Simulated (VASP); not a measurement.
Calculation: LDA (Ceperley-Alder, Perdew-Zunger), VASP's LDA PAW potentials (set 64) (plane waves; VASP).

The input files of a VASP run:

File KPOINTS:
```
Automatic
0
gamma
 6 6 4
```

### INCAR
```
ALGO = Normal
EDIFF = 1E-6
ENCUT = 400
ISIF = 2
ISMEAR = 0
LASPH = T
LCHARG = F
LORBIT = 11
LREAL = F
LWAVE = T
NELM = 100
PREC = Accurate
SIGMA = 0.05
SYSTEM = Si
```

KPOINTS_OPT:
```
k-points along high-symmetry lines
15
Line-mode
Reciprocal
  0.000000   0.000000   0.000000 ! GAMMA
  0.500000   0.500000   0.000000 ! S

  0.000000   0.000000   0.000000 ! GAMMA
  0.000000   0.000000   0.500000 ! Z

  0.000000   0.000000   0.000000 ! GAMMA
  0.500000   0.000000   0.000000 ! X

  0.000000   0.000000   0.000000 ! GAMMA
  0.000000   0.500000   0.000000 ! Y

  0.000000   0.000000   0.000000 ! GAMMA
  0.500000   0.000000   0.500000 ! U

  0.000000   0.000000   0.000000 ! GAMMA
  0.000000   0.500000   0.500000 ! T

  0.500000   0.500000   0.000000 ! S
  0.500000   0.500000   0.500000 ! R

  0.000000   0.000000   0.500000 ! Z
  0.500000   0.500000   0.500000 ! R
```

File POSCAR:
```
Si
1
    3.7902248885     0.0000000000     0.0000000000
    0.0000000000     3.7902248885     0.0000000000
    0.0000000000     0.0000000000     5.4313955636
Si
4
Direct
  0.0000000000   0.0000000000   0.0000000000
  0.5000000000   0.0000000000   0.2500000000
  0.5000000000   0.5000000000   0.5000000000
  0.0000000000   0.5000000000   0.7500000000
```

POTCAR, in this order: Si (LDA.64 set). Program: vasp_std.

The resulting files:

OSZICAR:
```
       N       E                     dE             d eps       ncg     rms          rms(c)
DAV:   1     0.238494631075E+02    0.23849E+02   -0.51496E+03   720   0.855E+02
DAV:   2    -0.221819106682E+02   -0.46031E+02   -0.42421E+02  1012   0.130E+02
DAV:   3    -0.243365873487E+02   -0.21547E+01   -0.21246E+01   912   0.272E+01
DAV:   4    -0.243740849052E+02   -0.37498E-01   -0.37456E-01   876   0.448E+00
DAV:   5    -0.243749545533E+02   -0.86965E-03   -0.86925E-03   896   0.573E-01    0.732E+00
DAV:   6    -0.239869778530E+02    0.38798E+00   -0.20018E-01   796   0.246E+00    0.442E+00
DAV:   7    -0.238134862987E+02    0.17349E+00   -0.38166E-01   804   0.341E+00    0.337E-01
DAV:   8    -0.238136032997E+02   -0.11700E-03   -0.23877E-02   832   0.105E+00    0.875E-02
DAV:   9    -0.238135076614E+02    0.95638E-04   -0.79481E-04   896   0.181E-01    0.797E-02
DAV:  10    -0.238135329883E+02   -0.25327E-04   -0.57881E-05   856   0.542E-02    0.746E-02
DAV:  11    -0.238135331856E+02   -0.19726E-06   -0.28433E-06   784   0.124E-02
   1 F= -.23813533E+02 E0= -.23813533E+02  d E =-.169002E-10
       N       E                     dE             ncg
       N       E                     dE             ncg
       N       E                     dE             ncg
       N       E                     dE             ncg
```

**OUTCAR**
```
------------------------ aborting loop because EDIFF is reached ----------------------------------------
  FORCE on cell =-STRESS in cart. coord.  units (eV):
  Direction    XX          YY          ZZ          XY          YZ          ZX
  --------------------------------------------------------------------------------------
  Total        0.7810209      0.7810209     -0.0003455      0.0000000      0.0000000      0.0000000
  in kB       16.0373210     16.0373210     -0.0070944      0.0000000      0.0000000      0.0000000
  external PRESSURE =      10.6891825 kB  Pullay stress =       0.0000000 kB
  volume of cell :       78.03
      direct lattice vectors                 reciprocal lattice vectors
     3.790224889  0.000000000  0.000000000     0.263836587  0.000000000  0.000000000
     0.000000000  3.790224889  0.000000000     0.000000000  0.263836587  0.000000000
     0.000000000  0.000000000  5.431395564     0.000000000  0.000000000  0.184114743
 POSITION                                       TOTAL-FORCE (eV/Angst)
 -----------------------------------------------------------------------------------
      0.00000      0.00000      0.00000        -0.000000      0.000000      0.000000
      1.89511      0.00000      1.35785        -0.000000      0.000000     -0.000000
      1.89511      1.89511      2.71570         0.000000     -0.000000      0.000000
      0.00000      1.89511      4.07355         0.000000     -0.000000      0.000000
 -----------------------------------------------------------------------------------
    total drift:                               -0.000000      0.000000      0.000000
  FREE ENERGIE OF THE ION-ELECTRON SYSTEM (eV)
  ---------------------------------------------------
  free  energy   TOTEN  =       -23.8135331856 eV

  energy  without entropy=      -23.8135331856  energy(sigma->0) =      -23.81353319

 total charge

# of ion       s       p       d       tot
------------------------------------------
    1        0.758   0.966   0.000   1.724
    2        0.758   0.966   0.000   1.724
    3        0.758   0.966   0.000   1.724
    4        0.758   0.966   0.000   1.724
--------------------------------------------------
tot          3.032   3.863   0.000   6.895
```
(Selected blocks of OUTCAR.)

OUTCAR:
```
 val. band max:        6.0738788773   @ k =   0.0000   0.0000   0.0000

 cond. band min:       6.5595902276   @ k =   0.5000   0.5000   0.0000


 Fermi energy:         6.2797850011

 k-point     1 :       0.0000    0.0000    0.0000
  band No.  band energies     occupation
      1      -6.0958      2.00000
      2      -1.9108      2.00000
      3      -1.9108      2.00000
      4       3.1890      2.00000
      5       3.1890      2.00000
      6       5.9781      2.00000
      7       6.0739      2.00000
      8       6.0739      2.00000
      9       6.6655      0.00000
     10       6.6655      0.00000
     11       8.5612      0.00000
     12       8.5613      0.00000

 k-point     2 :       0.1667    0.0000    0.0000
  band No.  band energies     occupation
      1      -5.8464      2.00000
      2      -2.0261      2.00000
      3      -1.6423      2.00000
      4       2.0908      2.00000
      5       3.3879      2.00000
      6       4.4488      2.00000
      7       5.0948      2.00000
      8       5.9660      2.00000
      9       6.8984      0.00000
     10       8.5903      0.00000
     11       8.8195      0.00000
     12       8.9392      0.00000

 k-point     3 :       0.3333    0.0000    0.0000
  band No.  band energies     occupation
      1      -5.1168      2.00000
      2      -2.7391      2.00000
      3      -0.8414      2.00000
      4       1.4414      2.00000
      5       2.2770      2.00000
      6       3.4964      2.00000
      7       3.9522      2.00000
      8       5.5314      2.00000
      9       7.5643      0.00000
     10       9.1566      0.00000
     11       9.5782      0.00000
     12       9.7841      0.00000

 k-point     4 :       0.5000    0.0000    0.0000
  band No.  band energies     occupation
      1      -3.9881      2.00000
      2      -3.9881      2.00000
      3       0.4767      2.00000
      4       0.4767      2.00000
      5       2.1116      2.00000
      6       2.1116      2.00000
...
```

The compound is Si in the diamond structure. This cell stands for a film held at an in-plane strain of -1 % and -1 %; it is a periodic bulk cell without surfaces. The band edges printed above are those of the 6×6×4 mesh alone, which misses the conduction band's minimum: along the lines of KPOINTS_OPT it lies at 6.4247 eV, 0.86 of the way from GAMMA to S, and the gap is 0.351 eV.
